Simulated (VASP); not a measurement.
# CoS (Pm-3m) in VASP: notebook

Aim: see how the results for CoS move with the level of theory and the settings. Levels: PBEsol+U, LDA+U. Tasks: single point.

All numbers are computed with VASP 6.6.1; they aren't measurements. Logs are shortened: lines on timing, memory, paths and dates and some standing lists are left out, and cuts for length are marked.

## (1) The structure

It takes space group Pm-3m (No. 221, cubic). The conventional cell has a = 3.110 Å, b = 3.110 Å, c = 3.110 Å, α = 90.00°, β = 90.00°, γ = 90.00°. Co (site symmetry m-3m) has 8 S at 2.69 Å as nearest neighbours. Around S (site symmetry m-3m) lie 8 Co at 2.69 Å.

Measurements of this composition are mostly on another form, of space group No. 194.

## (2) Single point, PBEsol+U, collinear spin, random start

Input file INCAR:

```
SYSTEM = CoS
  PREC = Accurate
  ENCUT = 520
  EDIFF = 1E-7
  ISMEAR = 0
  SIGMA = 0.05
  LREAL = .False.
  LASPH = .True.
  NELM = 150
  ALGO = Fast
  ISIF = 2
  LWAVE = .False.
  LCHARG = .False.
  ISPIN = 2
  MAGMOM = -1.43 0
  LORBIT = 11
  LMAXMIX = 4
  LDAU = .True.
  LDAUTYPE = 2
  LDAUL = 2 -1
  LDAUU = 4 0
  LDAUJ = 0 0
  LDAUPRINT = 1
  GGA = PS
```

Input file KPOINTS:

```
Automatic mesh
0
Gamma
  6 6 6
  0 0 0
```

Input file POSCAR:

```
CoS
1.0
    3.1097975700      0.0000000000      0.0000000000
    0.0000000000      3.1097975700      0.0000000000
    0.0000000000      0.0000000000      3.1097975700
Co S
1 1
Direct
    0.0000000000      0.0000000000      0.0000000000
    0.5000000000      0.5000000000      0.5000000000
```

Potentials or basis: VASP PAW PBE potentials, release 64 (Co, S).

Command:

```
$ cat potpaw_PBE.64/Co/POTCAR potpaw_PBE.64/S/POTCAR > POTCAR
$ mpirun -np 1 vasp_std > vasp.out
```

OUTCAR:

```text
SYSTEM = CoS
   PREC = Accurate
   ENCUT = 520
   EDIFF = 1E-7
   ISMEAR = 0
   LREAL = .False.
   LASPH = .True.
   NELM = 150
   ISIF = 2
   ISPIN = 2
   LORBIT = 11
   GGA = PS

 ion  position               nearest neighbor table
   1  0.000  0.000  0.000-   2 2.69   2 2.69   2 2.69   2 2.69   2 2.69   2 2.69   2 2.69   2 2.69

   2  0.500  0.500  0.500-   1 2.69   1 2.69   1 2.69   1 2.69   1 2.69   1 2.69   1 2.69   1 2.69

  LATTYP: Found a simple cubic cell.
 ALAT       =     3.1097975700

  Lattice vectors:

 A1 = (   3.1097975700,   0.0000000000,   0.0000000000)
 A2 = (   0.0000000000,   3.1097975700,   0.0000000000)
 A3 = (   0.0000000000,   0.0000000000,   3.1097975700)

Analysis of symmetry for initial positions (statically):
=====================================================================
 Subroutine PRICEL returns:
 Original cell was already a primitive cell.

 Routine SETGRP: Setting up the symmetry group for a
 simple cubic supercell.

 Subroutine GETGRP returns: Found 48 space group operations
 (whereof 48 operations were pure point group operations)
 out of a pool of 48 trial point group operations.

The static configuration has the point symmetry O_h .

Analysis of symmetry for dynamics (positions and initial velocities):
=====================================================================
 Subroutine PRICEL returns:
 Original cell was already a primitive cell.

 Routine SETGRP: Setting up the symmetry group for a
 simple cubic supercell.

 Subroutine GETGRP returns: Found 48 space group operations
 (whereof 48 operations were pure point group operations)
 out of a pool of 48 trial point group operations.

The dynamic configuration has the point symmetry O_h .

Analysis of structural, dynamic, and magnetic symmetry:
=====================================================================
 Subroutine PRICEL returns:
 Original cell was already a primitive cell.

 Routine SETGRP: Setting up the symmetry group for a
 simple cubic supercell.

 Subroutine GETGRP returns: Found 48 space group operations
 (whereof 48 operations were pure point group operations)
 out of a pool of 48 trial point group operations.

The overall configuration has the point symmetry O_h .

 Subroutine INISYM returns: Found 48 space group operations
 (whereof 48 operations are pure point group operations),
 and found     1 'primitive' translations

----------------------------------------------------------------------------------------

                                     Primitive cell

  volume of cell :      30.0744

  direct lattice vectors                    reciprocal lattice vectors
     3.109797570  0.000000000  0.000000000     0.321564339  0.000000000  0.000000000
     0.000000000  3.109797570  0.000000000     0.000000000  0.321564339  0.000000000
     0.000000000  0.000000000  3.109797570     0.000000000  0.000000000  0.321564339

  length of vectors
     3.109797570  3.109797570  3.109797570     0.321564339  0.321564339  0.321564339

  position of ions in fractional coordinates (direct lattice)
     0.000000000  0.000000000  0.000000000
     0.500000000  0.500000000  0.500000000

  ion indices of the primitive-cell ions
   primitive index   ion index
                 1           1
                 2           2

----------------------------------------------------------------------------------------

 KPOINTS: Automatic mesh

Automatic generation of k-mesh.
 Grid dimensions read from file:
 generate k-points for:    6    6    6

 Generating k-lattice:

  Cartesian coordinates                     Fractional coordinates (reciprocal lattice)
     0.053594056  0.000000000  0.000000000     0.166666667  0.000000000  0.000000000
     0.000000000  0.053594056  0.000000000     0.000000000  0.166666667  0.000000000
     0.000000000  0.000000000  0.053594056     0.000000000  0.000000000  0.166666667

  Length of vectors
     0.053594056  0.053594056  0.053594056

  Shift w.r.t. Gamma in fractional coordinates (k-lattice)
[... 93 lines left out ...]
 onsite density matrix

spin component  1

  0.1531  0.0000  0.0000  0.0000  0.0000
  0.0000  0.1531 -0.0000  0.0000 -0.0000
  0.0000 -0.0000  0.9317 -0.0000  0.0000
  0.0000  0.0000 -0.0000  0.1531  0.0000
  0.0000 -0.0000  0.0000  0.0000  0.9317

spin component  2

  0.9740  0.0000  0.0000 -0.0000  0.0000
  0.0000  0.9740 -0.0000  0.0000 -0.0000
  0.0000 -0.0000  0.9527 -0.0000 -0.0000
 -0.0000  0.0000 -0.0000  0.9740  0.0000
  0.0000 -0.0000 -0.0000  0.0000  0.9527

 occupancies and eigenvectors

  o =  0.1531  v =  0.0000  0.1275 -0.0000 -0.9918  0.0000  0.0000  0.0000  0.0000  0.0000  0.0000      0.0000  0.0000  0.0000  0.0000  0.0000  0.0000  0.0000  0.0000  0.0000  0.0000
  o =  0.1531  v =  0.0000 -0.9918 -0.0000 -0.1275  0.0000  0.0000  0.0000  0.0000  0.0000  0.0000      0.0000  0.0000  0.0000  0.0000  0.0000  0.0000  0.0000  0.0000  0.0000  0.0000
  o =  0.1531  v =  1.0000  0.0000  0.0000  0.0000  0.0000  0.0000  0.0000  0.0000  0.0000  0.0000      0.0000  0.0000  0.0000  0.0000  0.0000  0.0000  0.0000  0.0000  0.0000  0.0000
  o =  0.9317  v =  0.0000 -0.0000  0.9595 -0.0000 -0.2817  0.0000  0.0000  0.0000  0.0000  0.0000      0.0000  0.0000  0.0000  0.0000  0.0000  0.0000  0.0000  0.0000  0.0000  0.0000
  o =  0.9317  v =  0.0000 -0.0000 -0.2817 -0.0000 -0.9595  0.0000  0.0000  0.0000  0.0000  0.0000      0.0000  0.0000  0.0000  0.0000  0.0000  0.0000  0.0000  0.0000  0.0000  0.0000
  o =  0.9527  v =  0.0000  0.0000  0.0000  0.0000  0.0000  0.0000  0.0000  0.9898 -0.0000  0.1426      0.0000  0.0000  0.0000  0.0000  0.0000  0.0000  0.0000  0.0000  0.0000  0.0000
  o =  0.9527  v =  0.0000  0.0000  0.0000  0.0000  0.0000  0.0000  0.0000 -0.1426  0.0000  0.9898      0.0000  0.0000  0.0000  0.0000  0.0000  0.0000  0.0000  0.0000  0.0000  0.0000
  o =  0.9740  v =  0.0000  0.0000  0.0000  0.0000  0.0000  0.0000  0.0933 -0.0000 -0.9956  0.0000      0.0000  0.0000  0.0000  0.0000  0.0000  0.0000  0.0000  0.0000  0.0000  0.0000
  o =  0.9740  v =  0.0000  0.0000  0.0000  0.0000  0.0000  0.0000  0.9956 -0.0000  0.0933 -0.0000      0.0000  0.0000  0.0000  0.0000  0.0000  0.0000  0.0000  0.0000  0.0000  0.0000
  o =  0.9740  v =  0.0000  0.0000  0.0000  0.0000  0.0000  1.0000  0.0000  0.0000  0.0000  0.0000      0.0000  0.0000  0.0000  0.0000  0.0000  0.0000  0.0000  0.0000  0.0000  0.0000

 number of electron      15.0000011 magnetization      -2.8212391

 Free energy of the ion-electron system (eV)
  ---------------------------------------------------
  ext. energy  EPLUGINS =         0.00000000
  ---------------------------------------------------
  free energy    TOTEN  =        -9.09131208 eV

  energy without entropy =       -9.08695166  energy(sigma->0) =       -9.08913187

 E-fermi :   8.1892     XC(G=0): -11.5567

 val. band max:        8.1757444656   @ k =   0.3333   0.3333   0.3333
 cond. band min:       8.1918319003   @ k =   0.5000   0.3333   0.1667
 fundamental gap:      0.0160874347
 Fermi energy:         8.1891831915

 spin component 1

 k-point     1 :       0.0000    0.0000    0.0000
  band No.  band energies     occupation
      1      -6.8579      1.00000
      2       3.8839      1.00000
      3       3.8842      1.00000
      4       6.8003      1.00000
      5       6.8003      1.00000
      6       6.8003      1.00000
      7       8.7511      0.00000
      8       8.7515      0.00000
      9       8.7520      0.00000
     10       9.8515      0.00000
     11      14.6645      0.00000
     12      14.6648      0.00000
[... 271 lines left out ...]
 k-point    20 :       0.5000    0.5000    0.5000
  band No.  band energies     occupation
      1      -2.9039      1.00000
      2       3.1104      1.00000
      3       3.1104      1.00000
      4       3.1106      1.00000
      5       5.3954      1.00000
      6       5.3959      1.00000
      7       9.9618      0.00000
      8       9.9618      0.00000
      9       9.9619      0.00000
     10      10.2432      0.00000
     11      10.2435      0.00000
     12      10.2437      0.00000
 Fermi energy:         8.1891831915

 spin component 2

 k-point     1 :       0.0000    0.0000    0.0000
  band No.  band energies     occupation
      1      -7.1238      1.00000
      2       2.3615      1.00000
      3       2.3615      1.00000
      4       2.3615      1.00000
      5       2.4451      1.00000
      6       2.4452      1.00000
      7       6.5144      1.00000
      8       6.5144      1.00000
      9       6.5144      1.00000
     10       9.2663      0.00000
     11      14.2703      0.00000
     12      14.2704      0.00000
[... 271 lines left out ...]
 k-point    20 :       0.5000    0.5000    0.5000
  band No.  band energies     occupation
      1      -3.1784      1.00000
      2       0.6197      1.00000
      3       0.6197      1.00000
      4       0.6198      1.00000
      5       3.6784      1.00000
      6       3.6785      1.00000
      7       5.8980      1.00000
      8       5.8980      1.00000
      9       5.8981      1.00000
     10       9.6312      0.00000
     11       9.6312      0.00000
     12       9.6312      0.00000

------------------------ aborting loop because EDIFF is reached ----------------------------------------

  FORCE on cell =-STRESS in cart. coord.  units (eV):
  Direction    XX          YY          ZZ          XY          YZ          ZX
  --------------------------------------------------------------------------------------
  -------------------------------------------------------------------------------------
  Total       -1.0247114     -1.0247114     -1.0247114     -0.0000000     -0.0000000      0.0000000
  in kB      -54.5903368    -54.5903368    -54.5903368     -0.0000000     -0.0000000      0.0000000
  external PRESSURE =     -54.5903368 kB  Pullay stress =       0.0000000 kB

 VOLUME and BASIS-vectors are now :
 -----------------------------------------------------------------------------
  energy-cutoff  :      520.00
  volume of cell :       30.07
      direct lattice vectors                 reciprocal lattice vectors
     3.109797570  0.000000000  0.000000000     0.321564339  0.000000000  0.000000000
     0.000000000  3.109797570  0.000000000     0.000000000  0.321564339  0.000000000
     0.000000000  0.000000000  3.109797570     0.000000000  0.000000000  0.321564339

 POSITION                                       TOTAL-FORCE (eV/Angst)
 -----------------------------------------------------------------------------------
      0.00000      0.00000      0.00000         0.000000      0.000000      0.000000
      1.55490      1.55490      1.55490         0.000000      0.000000      0.000000
 -----------------------------------------------------------------------------------
    total drift:                               -0.000000      0.000000     -0.000000

  FREE ENERGIE OF THE ION-ELECTRON SYSTEM (eV)
  ---------------------------------------------------
  free  energy   TOTEN  =        -9.0913120774 eV

  energy  without entropy=       -9.0869516603  energy(sigma->0) =       -9.08913187

 total charge

# of ion       s       p       d       tot
------------------------------------------
    1        0.284   0.265   7.130   7.679
    2        1.356   2.305   0.000   3.661
--------------------------------------------------
tot          1.640   2.571   7.130  11.340

 magnetization (x)

# of ion       s       p       d       tot
------------------------------------------
    1       -0.025  -0.021  -2.503  -2.550
    2       -0.023  -0.151   0.000  -0.174
--------------------------------------------------
tot         -0.049  -0.172  -2.503  -2.724
```

It took 10 s on 1 thread of AMD EPYC 9R45 (Zen 5), shared host; peak memory 0.12 GiB.

What came out:

```
Free energy                                           : -9.0913 eV
Pressure                                              : -5.5 GPa
Band gap on the k mesh                                : none (metal or under the smearing width)
Net moment                                            : -2.82 μB per cell
Site moments                                          : Co -2.55; S -0.17 μB
Valence electrons inside the program's atomic spheres : Co 7.68; S 3.66
```

Levels at points of the mesh, in eV from the Fermi level:
Spin up:
| k point | band 4 | band 5 | band 6 | band 7 | band 8 | band 9 |
| --- | --- | --- | --- | --- | --- | --- |
| (0.00, 0.00, 0.00) | -1.39 | -1.39 | -1.39 | 0.56 | 0.56 | 0.56 |
| (0.50, 0.00, 0.00) | -2.67 | -1.81 | -1.81 | 0.67 | 2.25 | 2.25 |
| (0.50, 0.50, 0.00) | -4.17 | -2.81 | 0.03 | 0.03 | 0.31 | 0.47 |
| (0.50, 0.50, 0.50) | -5.08 | -2.79 | -2.79 | 1.77 | 1.77 | 1.77 |
Spin down:
```
           k point  band 7  band 8  band 9  band 10  band 11  band 12
(0.00, 0.00, 0.00)   -1.67   -1.67   -1.67     1.08     6.08     6.08
(0.50, 0.00, 0.00)   -4.27    0.03    0.03     4.53     6.75     6.93
(0.50, 0.50, 0.00)   -5.52   -4.53   -0.31     0.05     8.97     9.42
(0.50, 0.50, 0.50)   -2.29   -2.29   -2.29     1.44     1.44     1.44
```

Eigenvalues of the final occupation matrices:
```
    site  spin  trace               eigenvalues
site 1 d     1   2.32  0.15 0.15 0.15 0.93 0.93
site 1 d     2   4.83  0.95 0.95 0.97 0.97 0.97
```

Caveat: the PAW data sets were made with another functional, which shifts forces and pressure a little; a cell with one magnetic atom can't hold antiferromagnetic order, which such compounds often take.

(Continued in part 2 of 2.)
